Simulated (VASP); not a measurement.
# LuSb (Pnma) in VASP: single point with r2SCAN

Aim: the single point of LuSb with r2SCAN.

Program: VASP 6.6.1. These are calculated values, not measurements. Logs are shortened: lines on timing, memory, paths and dates and some standing lists are left out, and cuts for length are marked.

## (1) The cell of the first run

The structure is orthorhombic, space group Pnma (No. 62). Conventional cell: a = 6.495 Å, b = 4.034 Å, c = 7.169 Å, α = 90.00°, β = 90.00°, γ = 90.00°. Lu (site symmetry m) has 6 Sb at 2.85 to 2.98 Å and 4 Lu at 3.31 to 3.55 Å within 3.8 Å. Sb (site symmetry m) has 6 Lu at 2.85 to 2.98 Å and 2 Sb at 3.48 Å within 3.8 Å.

## (2) Single point, r2SCAN

Contents of POSCAR:

```
LuSb
1.0
    6.4946290000      0.0000000000      0.0000000000
    0.0000000000      4.0338650000      0.0000000000
    0.0000000000      0.0000000000      7.1689560000
Lu Sb
4 4
Direct
    0.0053000000      0.2500000000      0.2037000000
    0.4947000000      0.7500000000      0.7037000000
    0.5053000000      0.2500000000      0.2963000000
    0.9947000000      0.7500000000      0.7963000000
    0.1992000000      0.2500000000      0.5808000000
    0.3008000000      0.7500000000      0.0808000000
    0.6992000000      0.2500000000      0.9192000000
    0.8008000000      0.7500000000      0.4192000000
```

Contents of INCAR.step1:

```
  PREC = Accurate
  ENCUT = 660
  ISMEAR = -1
  SIGMA = 0.1
  LREAL = F
  LASPH = T
  NELM = 120
  NBANDS = 70
  GGA = PE
  ALGO = Normal
  EDIFF = 1E-5
  LWAVE = T
  LCHARG = F
  GGA_COMPAT = F
  KPAR = 4
```

Contents of INCAR.step2:

```
  PREC = Accurate
  ENCUT = 660
  EDIFF = 1E-6
  ISMEAR = -1
  SIGMA = 0.1
  LREAL = F
  LASPH = T
  NELM = 120
  ALGO = Normal
  ISIF = 2
  LWAVE = F
  LCHARG = T
  METAGGA = R2SCAN
  LMIXTAU = T
  LVHAR = T
  NBANDS = 70
  ISTART = 1
  GGA_COMPAT = F
  KPAR = 4
```

Contents of KPOINTS:

```
Automatic mesh
0
Gamma
  5 8 5
```

Potentials or basis: VASP PAW PBE potentials, release 64 (Lu, Sb).

Command:

```
$ cat potpaw_PBE.64/Lu/POTCAR potpaw_PBE.64/Sb/POTCAR > POTCAR
$ cp INCAR.step1 INCAR
$ mpirun -np 4 vasp_std > vasp.out
$ cp INCAR.step2 INCAR
$ mpirun -np 4 vasp_std > vasp.out
```

OUTCAR:

```text
PREC = Accurate
   ENCUT = 660
   EDIFF = 1E-6
   ISMEAR = -1
   LREAL = F
   LASPH = T
   NELM = 120
   ISIF = 2
   METAGGA = R2SCAN
   ISTART = 1

 ion  position               nearest neighbor table
   1  0.005  0.250  0.204-   7 2.85   8 2.87   8 2.87   6 2.92   6 2.92   5 2.98   3 3.31   3 3.31
                             4 3.55   4 3.55
   2  0.495  0.750  0.704-   8 2.85   7 2.87   7 2.87   5 2.92   5 2.92   6 2.98   4 3.31   4 3.31
                             3 3.55   3 3.55
   3  0.505  0.250  0.296-   5 2.85   6 2.87   6 2.87   8 2.92   8 2.92   7 2.98   1 3.31   1 3.31
                             2 3.55   2 3.55
   4  0.995  0.750  0.796-   6 2.85   5 2.87   5 2.87   7 2.92   7 2.92   8 2.98   2 3.31   2 3.31
                             1 3.55   1 3.55
   5  0.199  0.250  0.581-   3 2.85   4 2.87   4 2.87   2 2.92   2 2.92   1 2.98   8 3.48   8 3.48

   6  0.301  0.750  0.081-   4 2.85   3 2.87   3 2.87   1 2.92   1 2.92   2 2.98   7 3.48   7 3.48

   7  0.699  0.250  0.919-   1 2.85   2 2.87   2 2.87   4 2.92   4 2.92   3 2.98   6 3.48   6 3.48

   8  0.801  0.750  0.419-   2 2.85   1 2.87   1 2.87   3 2.92   3 2.92   4 2.98   5 3.48   5 3.48

  LATTYP: Found a simple orthorhombic cell.
 ALAT       =     4.0338650000
 B/A-ratio  =     1.6100263643
 C/A-ratio  =     1.7771928411

  Lattice vectors:

 A1 = (   0.0000000000,  -4.0338650000,   0.0000000000)
 A2 = (   6.4946290000,   0.0000000000,   0.0000000000)
 A3 = (   0.0000000000,   0.0000000000,   7.1689560000)

Analysis of symmetry for initial positions (statically):
=====================================================================
 Subroutine PRICEL returns:
 Original cell was already a primitive cell.

 Routine SETGRP: Setting up the symmetry group for a
 simple orthorhombic supercell.

 Subroutine GETGRP returns: Found  8 space group operations
 (whereof  2 operations were pure point group operations)
 out of a pool of  8 trial point group operations.

The static configuration has the point symmetry S_2 .
 The point group associated with its full space group is D_2h.

Analysis of symmetry for dynamics (positions and initial velocities):
=====================================================================
 Subroutine PRICEL returns:
 Original cell was already a primitive cell.

 Routine SETGRP: Setting up the symmetry group for a
 simple orthorhombic supercell.

 Subroutine GETGRP returns: Found  8 space group operations
 (whereof  2 operations were pure point group operations)
 out of a pool of  8 trial point group operations.

The dynamic configuration has the point symmetry S_2 .
 The point group associated with its full space group is D_2h.

 Subroutine INISYM returns: Found  8 space group operations
 (whereof  2 operations are pure point group operations),
 and found     1 'primitive' translations

----------------------------------------------------------------------------------------

                                     Primitive cell

  volume of cell :     187.8156

  direct lattice vectors                    reciprocal lattice vectors
     6.494629000  0.000000000  0.000000000     0.153973383  0.000000000  0.000000000
     0.000000000  4.033865000  0.000000000     0.000000000  0.247901206  0.000000000
     0.000000000  0.000000000  7.168956000     0.000000000  0.000000000  0.139490325

  length of vectors
     6.494629000  4.033865000  7.168956000     0.153973383  0.247901206  0.139490325

  position of ions in fractional coordinates (direct lattice)
     0.005300000  0.250000000  0.203700000
     0.494700000  0.750000000  0.703700000
     0.505300000  0.250000000  0.296300000
     0.994700000  0.750000000  0.796300000
     0.199200000  0.250000000  0.580800000
     0.300800000  0.750000000  0.080800000
     0.699200000  0.250000000  0.919200000
     0.800800000  0.750000000  0.419200000

  ion indices of the primitive-cell ions
   primitive index   ion index
                 1           1
                 2           2
                 3           3
                 4           4
                 5           5
                 6           6
                 7           7
                 8           8

----------------------------------------------------------------------------------------

 KPOINTS: Automatic mesh

Automatic generation of k-mesh.
 Grid dimensions read from file:
 generate k-points for:    5    8    5

 Generating k-lattice:

  Cartesian coordinates                     Fractional coordinates (reciprocal lattice)
     0.030794677  0.000000000  0.000000000     0.200000000  0.000000000  0.000000000
     0.000000000  0.030987651  0.000000000     0.000000000  0.125000000  0.000000000
     0.000000000  0.000000000  0.027898065     0.000000000  0.000000000  0.200000000

  Length of vectors
     0.030794677  0.030987651  0.027898065

  Shift w.r.t. Gamma in fractional coordinates (k-lattice)
     0.000000000  0.000000000  0.000000000

 Subroutine IBZKPT returns following result:
 ===========================================

 Found     45 irreducible k-points:

 Following reciprocal coordinates:
            Coordinates               Weight
  0.000000  0.000000  0.000000      1.000000
  0.200000  0.000000  0.000000      2.000000
  0.400000  0.000000  0.000000      2.000000
  0.000000  0.125000  0.000000      2.000000
  0.200000  0.125000  0.000000      4.000000
  0.400000  0.125000  0.000000      4.000000
[... 16 lines left out ...]
  0.200000  0.250000  0.200000      8.000000
  0.400000  0.250000  0.200000      8.000000
 [... further k-points ...]
   k-points           NKPTS =     45   k-points in BZ     NKDIM =     45   number of bands    NBANDS=     70
   number of dos      NEDOS =    301   number of ions     NIONS =      8
   total plane-waves  NPLWV = 116640
   dimension x,y,z NGX =    54 NGY =   36 NGZ =   60
   dimension x,y,z NGXF=   108 NGYF=   72 NGZF=  120
   ions per type =               4   4
   NGX,Y,Z   is equivalent  to a cutoff of  13.82, 14.84, 13.91 a.u.
   NGXF,Y,Z  is equivalent  to a cutoff of  27.65, 29.67, 27.83 a.u.
 SYSTEM =  unknown system
   PREC   = accura    normal or accurate (medium, high low for compatibility)
   ISTART =      1    job   : 0-new  1-cont  2-samecut
   ICHARG =      0    charge: 1-file 2-atom 10-const
   ISPIN  =      1    spin polarized calculation?
   LNONCOLLINEAR =      F non collinear calculations
   LSORBIT =      F    spin-orbit coupling
   LASPH  =      T    aspherical Exc in radial PAW
   ENCUT  =  660.0 eV  48.51 Ry    6.96 a.u.  13.60  8.45 15.02*2*pi/ulx,y,z
   NELM   =    120;   NELMIN=  2; NELMDL=  0     # of ELM steps
   EDIFF  = 0.1E-05   stopping-criterion for ELM
   LREAL  =      F    real-space projection
   EDIFFG = 0.1E-04   stopping-criterion for IOM
   NSW    =      0    number of steps for IOM
   IBRION =     -1    ionic relax: 0-MD 1-quasi-New 2-CG
   NFREE  =      0    steps in history (QN), initial steepest desc. (CG)
   ISIF   =      2    stress and relaxation
   ISYM   =      2    0-nonsym 1-usesym 2-fastsym
   POTIM  = 0.5000    time-step for ionic-motion
   TEBEG  =    0.0;   TEEND  =   0.0 temperature during run
   PSTRESS=    0.0 pullay stress
   NELECT =     120.0000    total number of electrons
   NUPDOWN=      -1.0000    fix difference up-down
   EMIN   =  10.00;   EMAX   =-10.00  energy-range for DOS
   EFERMI =   0.00;   METHOD = LEGACY
   ISMEAR =    -1;   SIGMA  =   0.10  broadening in eV -4-tet -1-fermi 0-gaus
   EFERMI_NEDOS =   21; number of points for ismear=-14 and -15
   IALGO  =     38    algorithm
   IMIX   =      4    mixing-type and parameters
     AMIX     =   0.40;   BMIX     =  1.00
     AMIX_MAG =   1.60;   BMIX_MAG =  1.00
  volume/ion in A,a.u.               =      23.48       158.43
  Fermi-wavevector in a.u.,A,eV,Ry     =   1.410018  2.664548 27.050439  1.988151
  Thomas-Fermi vector in A             =   2.532015
   LORBIT       =      0    0 simple, 1 ext, 2 COOP (PROOUT), +10 PAW based schemes
   METAGGA = R2SCAN    functional components
   LHFCALC =     F    Hartree Fock is set to
   AEXX    =    0.0000 exact exchange contribution
   IVDW    =     0    specifies the selected vdW correction
   LEPSILON=     F    determine dielectric tensor
   LRPA    =     F    only Hartree local field effects (RPA)
 non-spin polarized calculation
  energy-cutoff  :      660.00
  volume of cell :      187.82
 maximum number of plane-waves:      7258
   NGX = 27   NGY = 17   NGZ = 31

 number of electron     119.9999971 magnetization

 Free energy of the ion-electron system (eV)
  ---------------------------------------------------
  ext. energy  EPLUGINS =         0.00000000
  ---------------------------------------------------
  free energy    TOTEN  =      -261.22212961 eV

  energy without entropy =     -261.17058633  energy(sigma->0) =     -261.19635797

 E-fermi :   6.3004     XC(G=0): -11.8732

 val. band max:        6.2564532733   @ k =   0.0000   0.1250   0.0000
 cond. band min:       6.3007158772   @ k =   0.0000   0.0000   0.0000
 fundamental gap:      0.0442626039
 Fermi energy:         6.3003822445

 k-point     1 :       0.0000    0.0000    0.0000
  band No.  band energies     occupation
      1     -51.3822      2.00000
      2     -51.3742      2.00000
      3     -51.3628      2.00000
      4     -51.3549      2.00000
      5     -21.6890      2.00000
      6     -21.6410      2.00000
[... 62 lines left out ...]
     69       9.7503      0.00000
     70       9.9698      0.00000

 k-point     2 :       0.2000    0.0000    0.0000
  band No.  band energies     occupation
      1     -51.3804      2.00000
      2     -51.3723      2.00000
      3     -51.3647      2.00000
      4     -51.3567      2.00000
      5     -21.6681      2.00000
      6     -21.6112      2.00000
[... 1598 lines left out ...]
 k-point    24 :       0.4000    0.2500    0.2000
  band No.  band energies     occupation
      1     -51.3733      2.00000
      2     -51.3695      2.00000
      3     -51.3661      2.00000
      4     -51.3623      2.00000
      5     -21.6098      2.00000
      6     -21.5846      2.00000
[... 62 lines left out ...]
     69      10.4820      0.00000
     70      10.6003      0.00000

 [... further k-points ...]

------------------------ aborting loop because EDIFF is reached ----------------------------------------

  FORCE on cell =-STRESS in cart. coord.  units (eV):
  Direction    XX          YY          ZZ          XY          YZ          ZX
  --------------------------------------------------------------------------------------
  -------------------------------------------------------------------------------------
  Total       27.6449173     21.2374519     21.2836087      0.0000000      0.0000000      0.0000000
  in kB      235.8273963    181.1679490    181.5616941      0.0000000      0.0000000      0.0000000
  external PRESSURE =     199.5190131 kB  Pullay stress =       0.0000000 kB

 VOLUME and BASIS-vectors are now :
 -----------------------------------------------------------------------------
  energy-cutoff  :      660.00
  volume of cell :      187.82
      direct lattice vectors                 reciprocal lattice vectors
     6.494629000  0.000000000  0.000000000     0.153973383  0.000000000  0.000000000
     0.000000000  4.033865000  0.000000000     0.000000000  0.247901206  0.000000000
     0.000000000  0.000000000  7.168956000     0.000000000  0.000000000  0.139490325

 POSITION                                       TOTAL-FORCE (eV/Angst)
 -----------------------------------------------------------------------------------
      0.03442      1.00847      1.46032         0.349424     -0.000000      0.447964
      3.21289      3.02540      5.04479        -0.349424      0.000000      0.447964
      3.28174      1.00847      2.12416         0.349424      0.000000     -0.447964
      6.46021      3.02540      5.70864        -0.349424     -0.000000     -0.447964
      1.29373      1.00847      4.16373         0.590737      0.000000     -0.158670
      1.95358      3.02540      0.57925        -0.590737      0.000000     -0.158670
      4.54104      1.00847      6.58970         0.590737      0.000000      0.158670
      5.20090      3.02540      3.00523        -0.590737      0.000000      0.158670
 -----------------------------------------------------------------------------------
    total drift:                               -0.000000      0.000000      0.000000

  FREE ENERGIE OF THE ION-ELECTRON SYSTEM (eV)
  ---------------------------------------------------
  free  energy   TOTEN  =      -261.2221296077 eV

  energy  without entropy=     -261.1705863337  energy(sigma->0) =     -261.19635797
```

It took 7.7 min on 4 MPI ranks of Intel Xeon 6975P-C (Granite Rapids), shared host; peak memory 0.83 GiB.

Results:

| Property | Result |
| --- | --- |
| Free energy | -261.2221 eV |
| Pressure | 20.0 GPa |
| Largest force | 0.612 eV/Å |
| Band gap on the k mesh | zero (bands 60 and 61 overlap by 0.49 eV) |

Forces in eV/Å, atoms in the order of the input:
```
Lu   0.349  0.000  0.448
Lu  -0.349  0.000  0.448
Lu   0.349  0.000 -0.448
Lu  -0.349  0.000 -0.448
Sb   0.591  0.000 -0.159
Sb  -0.591  0.000 -0.159
Sb   0.591  0.000  0.159
Sb  -0.591  0.000  0.159
```

Caveat: the cell stands under pressure; the PAW data sets were made with another functional, which shifts forces and pressure a little; spin-orbit coupling is left out, which moves the levels of the heavy elements.
